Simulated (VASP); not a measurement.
# LiBH4 (R3m) in VASP: single point with PBE

Aim: the single point of LiBH4 with PBE.

All numbers are computed with VASP 6.6.1; they aren't measurements. Logs are shortened: lines on timing, memory, paths and dates and some standing lists are left out, and cuts for length are marked.

### 1 The cell of the first run

The structure is trigonal, space group R3m (No. 160). The conventional cell has a = 4.186 Å, b = 4.186 Å, c = 10.944 Å, α = 90.00°, β = 90.00°, γ = 120.00°. Within 2.6 Å of Li (site symmetry 3m) lie 6 H at 1.87 to 2.44 Å and 3 B at 2.58 Å. Within 1.6 Å of B (site symmetry 3m) lie 4 H at 1.22 to 1.23 Å. H (site symmetry m) has 1 B at 1.22 Å within 1.6 Å. Within 1.6 Å of H (site symmetry 3m) lie 1 B at 1.23 Å.

### 2 Single point, PBE

File POSCAR:

```
LiBH4
1.0
    2.0931295960      1.2084689190      3.6479985055
   -2.0931295960      1.2084689190      3.6479985055
    0.0000000000     -2.4169378880      3.6479984890
Li B H
1 1 4
Direct
    0.0682810000      0.0682810000      0.0682810000
    0.4834800000      0.4834800000      0.4834800000
    0.8370790000      0.3699250000      0.3699250000
    0.3699250000      0.3699250000      0.8370790000
    0.3713100000      0.3713100000      0.3713100000
    0.3699250000      0.8370790000      0.3699250000
```

File INCAR.step1:

```
PREC     = Accurate       # precision mode
ENCUT    = 650            # plane-wave cutoff, eV
EDIFF    = 1E-6           # SCF threshold, eV
ISMEAR   = 0              # smearing method
SIGMA    = 0.02           # smearing width, eV
LREAL    = F              # projectors in reciprocal space
LASPH    = T              # aspherical terms in the spheres
NELM     = 120            # most SCF steps
ALGO     = Normal         # electronic algorithm
ISIF     = 2              # what is computed and relaxed
LWAVE    = F              # write WAVECAR
LCHARG   = T              # write CHGCAR
GGA      = PE             # functional
NBANDS   = 14             # bands
GGA_COMPAT= F            
NEDOS    = 2001           # points of the DOS
LORBIT   = 11             # projections on sites
```

File KPOINTS.step1:

```
Automatic mesh
0
Gamma
  6 6 6
```

File INCAR.step2:

```
PREC     = Accurate       # precision mode
ENCUT    = 650            # plane-wave cutoff, eV
EDIFF    = 1E-6           # SCF threshold, eV
ISMEAR   = -5             # smearing method
SIGMA    = 0.02           # smearing width, eV
LREAL    = F              # projectors in reciprocal space
LASPH    = T              # aspherical terms in the spheres
NELM     = 120            # most SCF steps
ALGO     = Normal         # electronic algorithm
ISIF     = 2              # what is computed and relaxed
LWAVE    = F              # write WAVECAR
LCHARG   = F              # write CHGCAR
GGA      = PE             # functional
LORBIT   = 11             # projections on sites
NBANDS   = 14             # bands
NEDOS    = 1001           # points of the DOS
ICHARG   = 11             # starting density
GGA_COMPAT= F
```

File KPOINTS.step2:

```
Automatic mesh
0
Gamma
  9 9 9
```

Potentials or basis: VASP PAW PBE potentials, release 64 (Li_sv, B, H).

Launch:

```console
$ cat potpaw_PBE.64/Li_sv/POTCAR potpaw_PBE.64/B/POTCAR potpaw_PBE.64/H/POTCAR > POTCAR
$ cp INCAR.step1 INCAR
$ cp KPOINTS.step1 KPOINTS
$ mpirun -np 1 vasp_std > vasp.out
$ cp INCAR.step2 INCAR
$ cp KPOINTS.step2 KPOINTS
$ mpirun -np 1 vasp_std > vasp.out
```

OUTCAR:

```text
PREC = Accurate
   ENCUT = 650
   EDIFF = 1E-6
   ISMEAR = -5
   LREAL = F
   LASPH = T
   NELM = 120
   ISIF = 2
   GGA = PE
   LORBIT = 11
   ICHARG = 11

 ion  position               nearest neighbor table
   1  0.068  0.068  0.068-
   2  0.483  0.483  0.483-   4 1.22   3 1.22   6 1.22   5 1.23
   3  0.837  0.370  0.370-   2 1.22
   4  0.370  0.370  0.837-   2 1.22
   5  0.371  0.371  0.371-   2 1.23
   6  0.370  0.837  0.370-   2 1.22

  LATTYP: Found a trigonal (rhomboedric) cell.
 ALAT       =     4.3760120806
 COS(alpha) =     0.5424219238

  Lattice vectors:

 A1 = (   2.0931295960,   1.2084689190,   3.6479985055)
 A2 = (  -2.0931295960,   1.2084689190,   3.6479985055)
 A3 = (   0.0000000000,  -2.4169378880,   3.6479984890)

Analysis of symmetry for initial positions (statically):
=====================================================================
 Subroutine PRICEL returns:
 Original cell was already a primitive cell.

 Routine SETGRP: Setting up the symmetry group for a
 trigonal (rhombohedral) supercell.

 Subroutine GETGRP returns: Found  6 space group operations
 (whereof  6 operations were pure point group operations)
 out of a pool of 12 trial point group operations.

The static configuration has the point symmetry C_3v.

Analysis of symmetry for dynamics (positions and initial velocities):
=====================================================================
 Subroutine PRICEL returns:
 Original cell was already a primitive cell.

 Routine SETGRP: Setting up the symmetry group for a
 trigonal (rhombohedral) supercell.

 Subroutine GETGRP returns: Found  6 space group operations
 (whereof  6 operations were pure point group operations)
 out of a pool of 12 trial point group operations.

The dynamic configuration has the point symmetry C_3v.

 Subroutine INISYM returns: Found  6 space group operations
 (whereof  6 operations are pure point group operations),
 and found     1 'primitive' translations

----------------------------------------------------------------------------------------

                                     Primitive cell

  volume of cell :      55.3653

  direct lattice vectors                    reciprocal lattice vectors
[... 120 lines left out ...]
  Thomas-Fermi vector in A             =   2.051249
   LORBIT       =     11    0 simple, 1 ext, 2 COOP (PROOUT), +10 PAW based schemes
   GGA     = PE    functional components
   LHFCALC =     F    Hartree Fock is set to
   AEXX    =    0.0000 exact exchange contribution
   IVDW    =     0    specifies the selected vdW correction
   LEPSILON=     F    determine dielectric tensor
   LRPA    =     F    only Hartree local field effects (RPA)
 non-spin polarized calculation
 Fermi weights with tetrahedron method with Bloechl corrections
  energy-cutoff  :      650.00
  volume of cell :       55.37
 maximum number of plane-waves:      2102

 number of electron       9.9999997 magnetization

 Free energy of the ion-electron system (eV)
  ---------------------------------------------------
  ext. energy  EPLUGINS =         0.00000000
  ---------------------------------------------------
  free energy    TOTEN  =       -23.82895030 eV

  energy without entropy =      -23.82895030  energy(sigma->0) =      -23.82895030

 E-fermi :  -3.1538     XC(G=0):  -7.1977

 val. band max:       -3.1848721202   @ k =   0.0000   0.0000   0.0000
 cond. band min:       3.0891794625   @ k =   0.4444  -0.0000  -0.0000
 fundamental gap:      6.2740515827
 Fermi energy:        -3.1537548214

 k-point     1 :       0.0000    0.0000    0.0000
  band No.  band energies     occupation
      1     -46.9672      2.00000
      2     -10.0523      2.00000
      3      -3.5129      2.00000
      4      -3.1849      2.00000
      5      -3.1849      2.00000
      6       3.4965      0.00000
      7       5.3721      0.00000
      8       6.4683      0.00000
      9       6.4683      0.00000
     10       7.4981      0.00000
     11       8.6138      0.00000
     12       8.6138      0.00000
     13      11.7286      0.00000
     14      11.7286      0.00000
[... 377 lines left out ...]
      1     -46.9669      2.00000
      2      -8.9042      2.00000
      3      -5.6007      2.00000
      4      -3.9402      2.00000
      5      -3.7736      2.00000
      6       3.0913      0.00000
      7       4.2281      0.00000
      8       7.5091      0.00000
      9       8.2553      0.00000
     10       9.3619      0.00000
     11      10.8680      0.00000
     12      10.9869      0.00000
     13      12.8446      0.00000
     14      13.1222      0.00000

 [... further k-points ...]

------------------------ aborting loop because EDIFF is reached ----------------------------------------

  FORCE on cell =-STRESS in cart. coord.  units (eV):
  Direction    XX          YY          ZZ          XY          YZ          ZX
  --------------------------------------------------------------------------------------
  -------------------------------------------------------------------------------------
  Total       -0.0236504     -0.0236504     -0.0150509      0.0000000     -0.0000000      0.0000000
  in kB       -0.6844031     -0.6844031     -0.4355475      0.0000000     -0.0000000      0.0000000
  external PRESSURE =      -0.6014513 kB  Pullay stress =       0.0000000 kB

 VOLUME and BASIS-vectors are now :
 -----------------------------------------------------------------------------
  energy-cutoff  :      650.00
  volume of cell :       55.37
      direct lattice vectors                 reciprocal lattice vectors
     2.093129596  1.208468919  3.647998505     0.238876752  0.137915557  0.091374307
    -2.093129596  1.208468919  3.647998505    -0.238876752  0.137915557  0.091374307
     0.000000000 -2.416937888  3.647998489     0.000000000 -0.275831115  0.091374305

 POSITION                                       TOTAL-FORCE (eV/Angst)
 -----------------------------------------------------------------------------------
      0.00000     -0.00000      0.74727         0.000000     -0.000000      0.004697
      0.00000     -0.00000      5.29120         0.000000      0.000000     -0.002339
      0.97781      0.56454      5.75263         0.005905      0.003409      0.001240
      0.00000     -1.12908      5.75263         0.000000     -0.006819      0.001240
      0.00000     -0.00000      4.06361         0.000000      0.000000     -0.006079
     -0.97781      0.56454      5.75263        -0.005905      0.003409      0.001240
 -----------------------------------------------------------------------------------
    total drift:                                0.000000     -0.000000     -0.000133

  FREE ENERGIE OF THE ION-ELECTRON SYSTEM (eV)
  ---------------------------------------------------
  free  energy   TOTEN  =       -23.8289503009 eV

  energy  without entropy=      -23.8289503009  energy(sigma->0) =      -23.82895030

 total charge

# of ion       s       p       d       tot
------------------------------------------
    1        2.006   0.033   0.000   2.039
    2        0.690   1.418   0.000   2.108
    3        0.617   0.019   0.000   0.636
    4        0.617   0.019   0.000   0.636
    5        0.601   0.020   0.000   0.620
    6        0.617   0.019   0.000   0.636
--------------------------------------------------
tot          5.147   1.528   0.000   6.675
```

OSZICAR.step1:

```text
N       E                     dE             d eps       ncg     rms          rms(c)
DAV:   1     0.158687713159E+02    0.15869E+02   -0.47372E+03   896   0.760E+02
DAV:   2    -0.228362451089E+02   -0.38705E+02   -0.37373E+02  1106   0.140E+02
DAV:   3    -0.266524277690E+02   -0.38162E+01   -0.37999E+01  1750   0.307E+01
DAV:   4    -0.266849312785E+02   -0.32504E-01   -0.32503E-01   956   0.391E+00
DAV:   5    -0.266854181173E+02   -0.48684E-03   -0.48684E-03  1398   0.403E-01    0.776E+00
DAV:   6    -0.243582440235E+02    0.23272E+01   -0.29453E+00  1046   0.692E+00    0.402E+00
DAV:   7    -0.238343862982E+02    0.52386E+00   -0.12934E+00  1166   0.465E+00    0.132E+00
DAV:   8    -0.238205713324E+02    0.13815E-01   -0.11548E-01  1088   0.195E+00    0.241E-01
DAV:   9    -0.238286462095E+02   -0.80749E-02   -0.16703E-02  1082   0.688E-01    0.167E-01
DAV:  10    -0.238288307284E+02   -0.18452E-03   -0.26399E-03  1118   0.226E-01    0.254E-02
DAV:  11    -0.238289313728E+02   -0.10064E-03   -0.21584E-04  1124   0.900E-02    0.179E-02
DAV:  12    -0.238289382058E+02   -0.68330E-05   -0.44117E-05  1052   0.362E-02    0.404E-03
DAV:  13    -0.238289385556E+02   -0.34986E-06   -0.24656E-06  1180   0.887E-03
   1 F= -.23828939E+02 E0= -.23828939E+02  d E =-.234154E-11
```

Wall time 90 s (1 thread of Intel Xeon 8481C, shared host); peak memory 0.24 GiB.

Results:

```yaml
Valence_electrons_inside_the_program's_atomic_spheres: Li 2.04; B 2.11; H 0.64, 0.62 (each value once)
```

Levels at points of the mesh, in eV from the valence-band top:
| k point | band 1 | band 2 | band 3 | band 4 | band 5 | band 6 | band 7 | band 8 | band 9 | band 10 |
| --- | --- | --- | --- | --- | --- | --- | --- | --- | --- | --- |
| (0.00, 0.00, 0.00) | -43.78 | -6.87 | -0.33 | 0.00 | 0.00 | 6.68 | 8.56 | 9.65 | 9.65 | 10.68 |
